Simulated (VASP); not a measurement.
# Ti3Sn2O10 (P1) in VASP: notebook, part 2 of 3

VASP 6.6.1.

## (3) Single point, PBEsol

This run uses another cell than the first one, of 11.07 Å³/atom, 1.058 times its volume.

The input, INCAR:

```
SYSTEM = Ti3Sn2O10
  PREC = Accurate
  ENCUT = 520
  EDIFF = 1E-6
  ISMEAR = 0
  SIGMA = 0.1
  LREAL = Auto
  LASPH = .True.
  NELM = 100
  ALGO = Normal
  ISIF = 2
  LWAVE = .False.
  LCHARG = .False.
  GGA = PS
  NBANDS = 75
  ISYM = 0
```

The input, KPOINTS:

```
Automatic mesh
0
Gamma
  2 2 2
  0.5 0.5 0.5
```

The input, POSCAR:

```
Ti3Sn2O10
1.0
   -4.9032561489      0.5051579851     -0.0300265536
   -2.9417727828      5.9076901305      2.9386912511
   -2.7342336206      2.5497473974     -4.8616480041
O Ti Sn
10 3 2
Direct
    0.7124932907      0.2245115541      0.8737980655
    0.0563780921      0.5889552472      0.4908385059
    0.7796807358      0.7586349656      0.1519303049
    0.4712355341      0.9596701593      0.8006411841
    0.0550317765     -0.0136606466      0.3228525180
    1.1454681358      0.7997204735      0.7057634075
    0.4502982836      0.2046932959      0.3305381681
    0.1432772288      0.4082526487      0.8902671743
    0.7485847358      0.4317807070      0.3901844811
    0.4289209759      0.6270216601      0.0529966624
    0.2200801844      0.4257117773      0.1717117438
    0.8266530639      0.6733902918      0.8192794369
    0.3891080763      0.7063838245      0.3759486509
    0.9758752455      0.9797683267      1.0284175494
    0.6003016926      0.1990845980      0.6007054265
```

Potentials or basis: VASP PAW PBE potentials, release 64 (O, Ti_sv, Sn_d).

Started as:

```sh
> cat potpaw_PBE.64/O/POTCAR potpaw_PBE.64/Ti_sv/POTCAR potpaw_PBE.64/Sn_d/POTCAR > POTCAR
> mpirun -np 1 vasp_std > vasp.out
```

OUTCAR:

```text
SYSTEM = Ti3Sn2O10
   PREC = Accurate
   ENCUT = 520
   EDIFF = 1E-6
   ISMEAR = 0
   LREAL = Auto
   LASPH = .True.
   NELM = 100
   ISIF = 2
   GGA = PS
   ISYM = 0

 ion  position               nearest neighbor table
   1  0.712  0.225  0.874-  14 2.00  15 2.07  11 2.15
   2  0.056  0.589  0.491-  12 1.81  13 1.97  11 2.08
   3  0.780  0.759  0.152-  13 1.91  14 2.09  12 2.12  11 2.36
   4  0.471  0.960  0.801-  12 1.98  14 2.08  15 2.09
   5  0.055  0.986  0.323-  13 1.98  14 2.04  15 2.06
   6  0.145  0.800  0.706-  13 1.83  12 1.96  14 2.16
   7  0.450  0.205  0.331-  11 1.87  15 2.11  14 2.28
   8  0.143  0.408  0.890-  12 1.93  11 1.98  15 2.08
   9  0.749  0.432  0.390-  13 1.94  11 2.02  15 2.11
  10  0.429  0.627  0.053-  12 1.92  11 2.00  13 2.06  14 2.48
  11  0.220  0.426  0.172-   7 1.87   8 1.98  10 2.00   9 2.02   2 2.08   1 2.15   3 2.36
  12  0.827  0.673  0.819-   2 1.81  10 1.92   8 1.93   6 1.96   4 1.98   3 2.12  13 2.85  14 3.27
                            14 3.31
  13  0.389  0.706  0.376-   6 1.83   3 1.91   9 1.94   2 1.97   5 1.98  10 2.06  12 2.85
  14  0.976  0.980  0.028-   1 2.00   5 2.04   4 2.08   3 2.09   6 2.16   7 2.28  10 2.48  12 3.27
                            12 3.31  15 3.35  15 3.62  15 3.75
  15  0.600  0.199  0.601-   5 2.06   1 2.07   8 2.08   4 2.09   9 2.11   7 2.11  14 3.35  14 3.62
                            14 3.75

IMPORTANT INFORMATION: All symmetrisations will be switched off!
NOSYMM: (Re-)initialisation of all symmetry stuff for point group C_1.

----------------------------------------------------------------------------------------

                                     Primitive cell

  volume of cell :     166.0232

  direct lattice vectors                    reciprocal lattice vectors
    -4.903256149  0.505157985 -0.030026554    -0.218126336 -0.134541037  0.052114572
    -2.941772783  5.907690130  2.938691251     0.014331372  0.143087275  0.066983682
    -2.734233621  2.549747397 -4.861648004     0.010009993  0.087322061 -0.165524213

  length of vectors
     4.929300868  7.224315611  6.132932952     0.261526897  0.158638489  0.187412933

  position of ions in fractional coordinates (direct lattice)
     0.712493291  0.224511554  0.873798065
     0.056378092  0.588955247  0.490838506
     0.779680736  0.758634966  0.151930305
     0.471235534  0.959670159  0.800641184
     0.055031777  0.986339353  0.322852518
     0.145468136  0.799720474  0.705763408
     0.450298284  0.204693296  0.330538168
     0.143277229  0.408252649  0.890267174
     0.748584736  0.431780707  0.390184481
     0.428920976  0.627021660  0.052996662
     0.220080184  0.425711777  0.171711744
     0.826653064  0.673390292  0.819279437
     0.389108076  0.706383825  0.375948651
     0.975875245  0.979768327  0.028417549
     0.600301693  0.199084598  0.600705426

  ion indices of the primitive-cell ions
   primitive index   ion index
                 1           1
                 2           2
                 3           3
                 4           4
                 5           5
                 6           6
                 7           7
                 8           8
                 9           9
                10          10
                11          11
[... 42 lines left out ...]
   ions per type =              10   3   2
   NGX,Y,Z   is equivalent  to a cutoff of  13.49, 12.43, 13.01 a.u.
   NGXF,Y,Z  is equivalent  to a cutoff of  26.98, 24.85, 26.02 a.u.
 SYSTEM =  Ti3Sn2O10
   PREC   = accura    normal or accurate (medium, high low for compatibility)
   ISTART =      0    job   : 0-new  1-cont  2-samecut
   ICHARG =      2    charge: 1-file 2-atom 10-const
   ISPIN  =      1    spin polarized calculation?
   LNONCOLLINEAR =      F non collinear calculations
   LSORBIT =      F    spin-orbit coupling
   LASPH  =      T    aspherical Exc in radial PAW
   ENCUT  =  520.0 eV  38.22 Ry    6.18 a.u.   9.17 13.43 11.40*2*pi/ulx,y,z
   NELM   =    100;   NELMIN=  2; NELMDL= -5     # of ELM steps
   EDIFF  = 0.1E-05   stopping-criterion for ELM
   LREAL  =      T    real-space projection
   EDIFFG = 0.1E-04   stopping-criterion for IOM
   NSW    =      0    number of steps for IOM
   IBRION =     -1    ionic relax: 0-MD 1-quasi-New 2-CG
   NFREE  =      0    steps in history (QN), initial steepest desc. (CG)
   ISIF   =      2    stress and relaxation
   ISYM   =      0    0-nonsym 1-usesym 2-fastsym
   POTIM  = 0.5000    time-step for ionic-motion
   TEBEG  =    0.0;   TEEND  =   0.0 temperature during run
   PSTRESS=    0.0 pullay stress
   NELECT =     124.0000    total number of electrons
   NUPDOWN=      -1.0000    fix difference up-down
   EMIN   =  10.00;   EMAX   =-10.00  energy-range for DOS
   EFERMI =   0.00;   METHOD = LEGACY
   ISMEAR =     0;   SIGMA  =   0.10  broadening in eV -4-tet -1-fermi 0-gaus
   EFERMI_NEDOS =   21; number of points for ismear=-14 and -15
   IALGO  =     38    algorithm
   IMIX   =      4    mixing-type and parameters
     AMIX     =   0.40;   BMIX     =  1.00
     AMIX_MAG =   1.60;   BMIX_MAG =  1.00
  volume/ion in A,a.u.               =      11.07        74.69
  Fermi-wavevector in a.u.,A,eV,Ry     =   1.485340  2.806885 30.017639  2.206234
  Thomas-Fermi vector in A             =   2.598764
   LORBIT       =      0    0 simple, 1 ext, 2 COOP (PROOUT), +10 PAW based schemes
   GGA     = PS    functional components
   LHFCALC =     F    Hartree Fock is set to
   AEXX    =    0.0000 exact exchange contribution
   IVDW    =     0    specifies the selected vdW correction
   LEPSILON=     F    determine dielectric tensor
   LRPA    =     F    only Hartree local field effects (RPA)
 non-spin polarized calculation
 Gauss-broadening in eV      SIGMA  =   0.10
  energy-cutoff  :      520.00
  volume of cell :      166.02
 maximum number of plane-waves:      4488
 NGX is ok and might be reduce to    40
   NGX = 19   NGY = 27   NGZ = 23

 number of electron     123.9999995 magnetization

 Free energy of the ion-electron system (eV)
  ---------------------------------------------------
  ext. energy  EPLUGINS =         0.00000000
  ---------------------------------------------------
  free energy    TOTEN  =      -122.64040545 eV

  energy without entropy =     -122.64040545  energy(sigma->0) =     -122.64040545

 E-fermi :   5.3656     XC(G=0): -11.5694

 val. band max:        4.8779125120   @ k =   0.2500   0.2500   0.2500
 cond. band min:       7.5494534286   @ k =   0.2500   0.2500   0.2500
 fundamental gap:      2.6715409166
 Fermi energy:         5.3656337429

 k-point     1 :       0.2500    0.2500    0.2500
  band No.  band energies     occupation
      1     -51.2618      2.00000
      2     -51.0317      2.00000
      3     -50.9798      2.00000
      4     -27.7865      2.00000
      5     -27.6819      2.00000
      6     -27.6260      2.00000
[... 297 lines left out ...]
     73       9.8920      0.00000
     74      10.2097      0.00000
 [bands above 74 left out]

------------------------ aborting loop because EDIFF is reached ----------------------------------------

  FORCE on cell =-STRESS in cart. coord.  units (eV):
  Direction    XX          YY          ZZ          XY          YZ          ZX
  --------------------------------------------------------------------------------------
  -------------------------------------------------------------------------------------
  Total        0.5522841      0.6989315      0.8151810     -0.0631040     -0.0659758      0.0073534
  in kB        5.3297192      6.7449146      7.8667596     -0.6089737     -0.6366874      0.0709623
  external PRESSURE =       6.6471311 kB  Pullay stress =       0.0000000 kB

 VOLUME and BASIS-vectors are now :
 -----------------------------------------------------------------------------
  energy-cutoff  :      520.00
  volume of cell :      166.02
      direct lattice vectors                 reciprocal lattice vectors
    -4.903256149  0.505157985 -0.030026554    -0.218126336 -0.134541037  0.052114572
    -2.941772783  5.907690130  2.938691251     0.014331372  0.143087275  0.066983682
    -2.734233621  2.549747397 -4.861648004     0.010009993  0.087322061 -0.165524213

 POSITION                                       TOTAL-FORCE (eV/Angst)
 -----------------------------------------------------------------------------------
     -6.54317      3.91423     -3.60972         0.000305      0.019713      0.016280
     -3.35108      4.75936     -0.65722         0.026930     -0.055819      0.042092
     -6.47012      5.26303      1.46735        -0.030246      0.005624     -0.003015
     -7.32286      7.94892     -1.08641        -0.008670     -0.003838      0.005381
     -4.05418      6.67798      1.32730        -0.021434     -0.010875     -0.004162
     -4.99559      6.59750     -1.08541        -0.024432      0.045052     -0.028046
     -3.71386      2.27953     -1.01895        -0.013938     -0.028577     -0.042456
     -4.33771      4.75416     -3.13274         0.012348     -0.003290     -0.006626
     -6.00756      3.92385     -0.65055        -0.000501     -0.011886     -0.011838
     -4.09257      4.05605      1.57209         0.033779      0.010433      0.001688
     -2.80096      3.06397      0.40963         0.025706      0.004917      0.032343
     -8.27435      6.48473     -2.02898         0.035355      0.050016     -0.046564
     -5.01385      5.32823      0.23643        -0.028156     -0.011432      0.037353
     -7.74492      6.35360      2.71178        -0.021604     -0.023905      0.003684
     -5.17156      3.01102     -2.35340         0.014559      0.013867      0.003886
 -----------------------------------------------------------------------------------
    total drift:                               -0.009184      0.007509     -0.001301

  FREE ENERGIE OF THE ION-ELECTRON SYSTEM (eV)
  ---------------------------------------------------
  free  energy   TOTEN  =      -122.6404054538 eV

  energy  without entropy=     -122.6404054538  energy(sigma->0) =     -122.64040545
```

It took 2.3 min on 1 thread of Intel Xeon Platinum 8259CL at 2.50GHz (Skylake/Cascade Lake), shared host; peak memory 0.31 GiB.

Results:

| Item | Value |
| --- | --- |
| Free energy | -122.6404 eV |
| Pressure | 0.7 GPa |
| Largest force | 0.077 eV/Å |
| Band gap on the k mesh | 2.67 eV, direct |

Forces in eV/Å, atoms in the order of the input:
```
O    0.000  0.020  0.016
O    0.027 -0.056  0.042
O   -0.030  0.006 -0.003
O   -0.009 -0.004  0.005
O   -0.021 -0.011 -0.004
O   -0.024  0.045 -0.028
O   -0.014 -0.029 -0.042
O    0.012 -0.003 -0.007
O   -0.001 -0.012 -0.012
O    0.034  0.010  0.002
Ti   0.026  0.005  0.032
Ti   0.035  0.050 -0.047
Ti  -0.028 -0.011  0.037
Sn  -0.022 -0.024  0.004
Sn   0.015  0.014  0.004
```

Stress tensor (GPa, compression positive):
```
 0.53 -0.06  0.01
-0.06  0.67 -0.06
 0.01 -0.06  0.79
```

Caveat: the k mesh is coarse (spacing up to 0.82 Å⁻¹), so the values aren't converged; the PAW data sets were made with another functional, which shifts forces and pressure a little; spin-orbit coupling is left out, which moves the levels of the heavy elements.

[end of part 2 of 3]
